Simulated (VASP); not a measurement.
A convergence study with VASP on TiSi$_{2}$ (space group no. 70 when undisturbed): a few settings are varied, all else stays as given below, so the limit is that of these other settings. One atom is moved off its site, so that forces are finite.

```
CELL_PARAMETERS angstrom
      0.00000     4.12987     4.27569
      2.39668     0.00000     4.27569
      2.39668     4.12987     0.00000
ATOMIC_POSITIONS crystal
  Ti 0.50585 0.50585 0.49415
  Ti 0.75000 0.75000 0.75000
  Si 0.83743 0.16257 0.83743
  Si 0.16257 0.83743 0.16257
  Si 0.41257 0.08743 0.41257
  Si 0.08743 0.41257 0.08743
```

The numbers are results of PBE GGA, VASP's PBE PAW potentials (set 64) (plane waves; VASP), not measurements. The last row used: 300 eV cut-off, 9×9×9 Γ-centred mesh, Gaussian smearing of 0.10 eV, potentials Ti_sv Si.

```tsv
setting	E (eV/atom)	pressure (GPa)	largest force (eV/Å)	irreducible k-points
EDIFF = 1E-01	___	___	___	205
EDIFF = 1E-02	-6.7735	-1.65	0.733	205
EDIFF = 1E-03	-6.7735	___	___	205
EDIFF = 1E-04	-6.7735	0.50	0.725	205
EDIFF = 1E-05	-6.7735	0.39	0.726	205
EDIFF = 1E-06	-6.7735	0.53	0.726	205
EDIFF = 1E-07	-6.7735	0.52	0.726	205
EDIFF = 1E-08	-6.7735	0.53	0.726	205
EDIFF = 1E-10	-6.7735	0.53	0.726	205
```

Question: Some entries are withheld; supply them.

Answer: 
- EDIFF = 1E-03, pressure (GPa): 0.25
- EDIFF = 1E-03, largest force (eV/Å): 0.723
- EDIFF = 1E-01, E (eV/atom): -6.7758
- EDIFF = 1E-01, pressure (GPa): 10.16
- EDIFF = 1E-01, largest force (eV/Å): 0.694

Left out are rungs that failed or repeat a setting and relaxations that didn't move; long series are thinned to 24 rows.

The structure comes from a computed database's TiSi2 entry (space group no. 70); how it stands against other phases isn't given here. The cell was not relaxed at this level, it is distorted from the ideal structure.
